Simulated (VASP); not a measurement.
All values below come from r2SCAN meta-GGA, VASP's PBE PAW potentials (set 64) (plane waves; VASP).

VASP ran on this input.

POSCAR:
```
Rh
1
    0.0000000000     1.9000000000     1.9000000000
    1.9000000000     0.0000000000     1.9000000000
    1.9000000000     1.9000000000     0.0000000000
Rh
1
Direct
  0.0000000000   0.0000000000   0.0000000000
```

INCAR:
```
ISIF  =  3   # ions, shape and volume
EDIFF  =  1E-6
SIGMA  =  0.1   # width (eV)
IBRION  =  2
NSW  =  60
LCHARG  =  F
EDIFFG  =  -0.01   # ionic stop
NELM  =  100
ALGO  =  Normal
METAGGA  =  R2SCAN
LASPH  =  T   # aspherical one-centre terms
LREAL  =  F
SYSTEM  =  Rh
ISMEAR  =  1   # Methfessel-Paxton
LMIXTAU  =  T
LWAVE  =  F
ENCUT  =  400   # plane-wave cut-off (eV)
PREC  =  Accurate
LMAXMIX  =  4   # l cut-off of mixed one-centre charges
```

### KPOINTS
```
Automatic
0
G
 15 15 15
0 0 0
```

POTCAR, in this order: Rh_pv (PBE.64 set). Program: vasp_std.

The resulting files:

OSZICAR:
```
       N       E                     dE             d eps       ncg     rms          rms(c)
DAV:   1     0.776924219939E+02    0.77692E+02   -0.82694E+03  2680   0.123E+03
DAV:   2    -0.278247453021E+02   -0.10552E+03   -0.10092E+03  2703   0.355E+02
DAV:   3    -0.291101008831E+02   -0.12854E+01   -0.12798E+01  3108   0.449E+01
DAV:   4    -0.291188519987E+02   -0.87511E-02   -0.87497E-02  2998   0.369E+00
DAV:   5    -0.291190313106E+02   -0.17931E-03   -0.17931E-03  3245   0.444E-01    0.129E+01
DAV:   6    -0.238683998310E+02    0.52506E+01   -0.63903E+00  2775   0.383E+01    0.310E+00
DAV:   7    -0.241280332345E+02   -0.25963E+00   -0.51313E-01  2703   0.110E+01    0.230E+00
DAV:   8    -0.241327221902E+02   -0.46890E-02   -0.38243E-02  2868   0.268E+00    0.598E-01
DAV:   9    -0.241363350114E+02   -0.36128E-02   -0.21352E-02  2901   0.174E+00    0.186E-01
DAV:  10    -0.241365605849E+02   -0.22557E-03   -0.33778E-03  2991   0.637E-01    0.139E-01
DAV:  11    -0.241366549390E+02   -0.94354E-04   -0.56859E-04  3027   0.349E-01    0.325E-02
DAV:  12    -0.241366982117E+02   -0.43273E-04   -0.76815E-05  2955   0.915E-02    0.301E-02
DAV:  13    -0.241366678968E+02    0.30315E-04   -0.50197E-05  2958   0.108E-01    0.555E-03
DAV:  14    -0.241366809211E+02   -0.13024E-04   -0.61997E-06  2977   0.215E-02    0.156E-03
DAV:  15    -0.241366790059E+02    0.19152E-05   -0.20817E-07  1802   0.520E-03    0.870E-04
DAV:  16    -0.241366801442E+02   -0.11382E-05   -0.39461E-08  1575   0.237E-03    0.628E-04
DAV:  17    -0.241366797625E+02    0.38161E-06   -0.25798E-08  1503   0.152E-03
   1 F= -.24136680E+02 E0= -.24136724E+02  d E =-.241367E+02
```

**OUTCAR**
```
------------------------ aborting loop because EDIFF is reached ----------------------------------------
  FORCE on cell =-STRESS in cart. coord.  units (eV):
  Direction    XX          YY          ZZ          XY          YZ          ZX
  --------------------------------------------------------------------------------------
  Total       -0.0003276     -0.0003276     -0.0003276      0.0000000     -0.0000000     -0.0000000
  in kB       -0.0382619     -0.0382619     -0.0382619      0.0000000     -0.0000000     -0.0000000
  external PRESSURE =      -0.0382619 kB  Pullay stress =       0.0000000 kB
  volume of cell :       13.72
      direct lattice vectors                 reciprocal lattice vectors
     0.000000000  1.900000000  1.900000000    -0.263157895  0.263157895  0.263157895
     1.900000000  0.000000000  1.900000000     0.263157895 -0.263157895  0.263157895
     1.900000000  1.900000000  0.000000000     0.263157895  0.263157895 -0.263157895
 POSITION                                       TOTAL-FORCE (eV/Angst)
 -----------------------------------------------------------------------------------
      0.00000      0.00000      0.00000         0.000000      0.000000      0.000000
 -----------------------------------------------------------------------------------
    total drift:                                0.000000     -0.000000      0.000000
  FREE ENERGIE OF THE ION-ELECTRON SYSTEM (eV)
  ---------------------------------------------------
  free  energy   TOTEN  =       -24.1366797625 eV

  energy  without entropy=      -24.1368133441  energy(sigma->0) =      -24.13672429

 reached required accuracy - stopping structural energy minimisation
```
(Selected blocks of OUTCAR.)

The compound is Rh in the fcc structure. The cell was free to relax at this level, but the starting cell already met the stopping criterion, so the run ended after one ionic step with the cell unchanged.
